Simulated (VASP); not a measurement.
VASP ran on this input.

**INCAR**
```
SYSTEM = EuO
PREC = Accurate
ENCUT = 520
EDIFF = 1E-6
NELM = 100
ALGO = Normal
LREAL = .FALSE.
LASPH = .TRUE.
ISMEAR = 0
SIGMA = 0.05
GGA = PE
LMAXMIX = 6
LWAVE = .FALSE.
LCHARG = .FALSE.
ISIF = 2
IBRION = 2
NSW = 40
EDIFFG = 0.01
```

KPOINTS:
```
Automatic mesh
0
Gamma
7 7 7
0 0 0
```

File POSCAR:
```
EuO
1
    0.0000000000     2.5700000000     2.5700000000
    2.5700000000     0.0000000000     2.5700000000
    2.5700000000     2.5700000000     0.0000000000
Eu O
1 1
Direct
 -0.0136186770   0.0136186770   0.0330739300
  0.5000000000   0.5000000000   0.5000000000
```

POTCAR, in this order: Eu_2 O (PBE.64 set). Program: vasp_std.

The resulting files:

**standard output**
```
 POSCAR found type information on POSCAR EuO
 POSCAR found :  2 types and       2 ions
 Reading from existing POTCAR
 Reading from existing POTCAR
 LDA part: xc-table for (Slater+PW92), standard interpolation
 POSCAR, INCAR and KPOINTS ok, starting setup
 WAVECAR not read
 entering main loop
       N       E                     dE             d eps       ncg     rms          rms(c)
DAV:   1     0.957174362974E+02    0.95717E+02   -0.61976E+03  2288   0.120E+03
DAV:   2    -0.528887462236E+01   -0.10101E+03   -0.95521E+02  3411   0.326E+02
DAV:   3    -0.149077321332E+02   -0.96189E+01   -0.93584E+01  3486   0.981E+01
DAV:   4    -0.150602443258E+02   -0.15251E+00   -0.15215E+00  3441   0.108E+01
DAV:   5    -0.150617602796E+02   -0.15160E-02   -0.15155E-02  3273   0.862E-01    0.140E+01
DAV:   6    -0.132460756210E+02    0.18157E+01   -0.13863E+01  3526   0.290E+01    0.143E+01
DAV:   7    -0.131179236781E+02    0.12815E+00   -0.72214E-01  3459   0.764E+00    0.837E+00
DAV:   8    -0.131253721538E+02   -0.74485E-02   -0.84869E-02  3456   0.401E+00    0.574E-01
DAV:   9    -0.131251625316E+02    0.20962E-03   -0.27484E-03  2807   0.557E-01    0.113E-01
DAV:  10    -0.131256631002E+02   -0.50057E-03   -0.71564E-04  3350   0.309E-01    0.733E-02
DAV:  11    -0.131256904651E+02   -0.27365E-04   -0.68001E-05  3540   0.108E-01    0.289E-02
DAV:  12    -0.131256966975E+02   -0.62324E-05   -0.10660E-05  2548   0.306E-02    0.254E-03
DAV:  13    -0.131256967549E+02   -0.57419E-07   -0.24064E-07  1937   0.608E-03
   1 F= -.13125697E+02 E0= -.13125697E+02  d E =-.131257E+02
 bond charge predicted
       N       E                     dE             d eps       ncg     rms          rms(c)
DAV:   1    -0.131263449088E+02   -0.64821E-03   -0.24169E-01  2535   0.503E+00    0.141E-01
DAV:   2    -0.131270799969E+02   -0.73509E-03   -0.77792E-03  3086   0.104E+00    0.938E-02
DAV:   3    -0.131270550359E+02    0.24961E-04   -0.12120E-04  3174   0.162E-01    0.489E-02
DAV:   4    -0.131270514316E+02    0.36042E-05   -0.44408E-05  2935   0.870E-02    0.697E-03
DAV:   5    -0.131270516907E+02   -0.25905E-06   -0.86866E-06  2491   0.360E-02
   2 F= -.13127052E+02 E0= -.13127052E+02  d E =-.135494E-02
 ZBRENT: can't locate minimum, use default step
 trial-energy change:   -0.001355  1 .order   -0.001353   -0.001453   -0.001254
 bond charge predicted
       N       E                     dE             d eps       ncg     rms          rms(c)
DAV:   1    -0.131236578608E+02    0.33936E-02   -0.21752E+00  2514   0.151E+01    0.407E-01
DAV:   2    -0.131303302372E+02   -0.66724E-02   -0.70533E-02  3055   0.312E+00    0.271E-01
DAV:   3    -0.131301162992E+02    0.21394E-03   -0.11097E-03  3151   0.488E-01    0.145E-01
DAV:   4    -0.131300798312E+02    0.36468E-04   -0.41423E-04  2913   0.268E-01    0.207E-02
DAV:   5    -0.131300827298E+02   -0.28987E-05   -0.80080E-05  2669   0.105E-01    0.135E-02
DAV:   6    -0.131300825124E+02    0.21740E-06   -0.23836E-06  2180   0.210E-02
   3 F= -.13130083E+02 E0= -.13130083E+02  d E =-.438576E-02
 reached required accuracy - stopping structural energy minimisation
```

File OUTCAR:
```
------------------------ aborting loop because EDIFF is reached ----------------------------------------
  FORCE on cell =-STRESS in cart. coord.  units (eV):
  Direction    XX          YY          ZZ          XY          YZ          ZX
  --------------------------------------------------------------------------------------
  Total       -1.7202569     -1.8058633     -1.8308486      0.0014120      0.0000000      0.0000000
  in kB      -81.1847628    -85.2248214    -86.4039587      0.0666350      0.0000000      0.0000000
  external PRESSURE =     -84.2711810 kB  Pullay stress =       0.0000000 kB
  volume of cell :       33.95
      direct lattice vectors                 reciprocal lattice vectors
     0.000000000  2.570000000  2.570000000    -0.194552529  0.194552529  0.194552529
     2.570000000  0.000000000  2.570000000     0.194552529 -0.194552529  0.194552529
     2.570000000  2.570000000  0.000000000     0.194552529  0.194552529 -0.194552529
  FREE ENERGIE OF THE ION-ELECTRON SYSTEM (eV)
  ---------------------------------------------------
  free  energy   TOTEN  =       -13.1300825124 eV

  energy  without entropy=      -13.1300825124  energy(sigma->0) =      -13.13008251

 reached required accuracy - stopping structural energy minimisation
```
(Selected blocks of OUTCAR.)

### Question
Read the log: what went wrong, and how is it fixed?

### Answer
The cause: EDIFFG is positive, so the stop tests the energy change and not the forces. The run ends without an error. Against the sound run, the energy per atom (σ→0) increases by 0.001 eV/atom; the pressure goes up by 0.15 GPa; the band gap goes up by 0.03 eV. To mend it, set EDIFFG = -0.01.

The mended run (PBE GGA, plane waves, VASP's PBE PAW potentials (set 64)) converges, and its OSZICAR ends with
```
   5 F= -.13132625E+02 E0= -.13132625E+02  d E =-.692844E-02
```

The compound is EuO in the rock salt structure. In the starting cell atoms are displaced from their ideal sites. The 4f electrons are frozen in the core of the lanthanide potential, so 4f levels, which can set the real gap, and their magnetism are missing.
